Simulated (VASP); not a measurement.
Input:

```yaml
crystal:
  lattice:
    - [0.00000, 2.63766, 2.63766]
    - [2.63766, 0.00000, 2.63766]
    - [2.63766, 2.63766, 0.00000]
  atoms:
    - { symbol: Co, position: [0.00000, 0.00000, 0.00000] }
    - { symbol: Si, position: [0.25000, 0.25000, 0.25000] }
    - { symbol: Si, position: [0.75000, 0.75000, 0.75000] }
```

The numbers are results of LDA (Ceperley-Alder, Perdew-Zunger), VASP's LDA PAW potentials (set 64) (plane waves; VASP 6.6.1), not measurements. Run with 480 eV cut-off, 14×14×14 Γ-centred mesh, first-order Methfessel-Paxton smearing of 0.10 eV, potentials Co Si.

Each row applies one change to this cell, which was relaxed at other settings and keeps the small stress of the first row; at a fixed cut-off the stress holds a Pulay part, so it need not integrate to ΔE exactly. Stress is in GPa, positive when the cell is compressed.

```csv
change,ΔE (meV/atom),σxx,σyy,σzz,"largest shear component, with its sign (GPa)",largest force (eV/Å)
none,0.0,0.03,0.03,0.03,0.00,0.000
biaxial strain of +0.5 % in the xy plane,0.7,-2.14,-2.14,-1.62,0.00,0.000
biaxial strain of -0.5 % in the xy plane,0.9,2.31,2.31,1.77,0.00,0.000
biaxial strain of +1.0 % in the xy plane,3.1,-4.19,-4.19,-3.16,0.00,0.000
biaxial strain of -1.0 % in the xy plane,3.7,4.71,4.71,3.62,0.00,0.000
biaxial strain of -1.5 % in the xy plane,___,___,___,___,___,___
biaxial strain of -2.0 % in the xy plane,___,___,___,___,___,___
biaxial strain of -2.5 % in the xy plane,23.1,12.76,12.76,9.67,0.00,0.000
```

Question: What belongs in the gaps?

Answer: 
- biaxial strain of -1.5 % in the xy plane, ΔE (meV/atom): 8.2
- biaxial strain of -1.5 % in the xy plane, σxx: 7.29
- biaxial strain of -1.5 % in the xy plane, σyy: 7.29
- biaxial strain of -1.5 % in the xy plane, σzz: 5.59
- biaxial strain of -1.5 % in the xy plane, largest shear component, with its sign (GPa): 0.00
- biaxial strain of -1.5 % in the xy plane, largest force (eV/Å): 0.000
- biaxial strain of -2.0 % in the xy plane, ΔE (meV/atom): 14.7
- biaxial strain of -2.0 % in the xy plane, σxx: 9.95
- biaxial strain of -2.0 % in the xy plane, σyy: 9.95
- biaxial strain of -2.0 % in the xy plane, σzz: 7.58
- biaxial strain of -2.0 % in the xy plane, largest shear component, with its sign (GPa): 0.00
- biaxial strain of -2.0 % in the xy plane, largest force (eV/Å): 0.000

Failed runs are left out, and for metals the shear rows, which the mesh's noise covers.

The compound is CoSi2 in the fluorite structure. The run is not spin-polarised, so no magnetic state was tried. The electron count is odd and the run is not spin-polarised, which forces a metal.
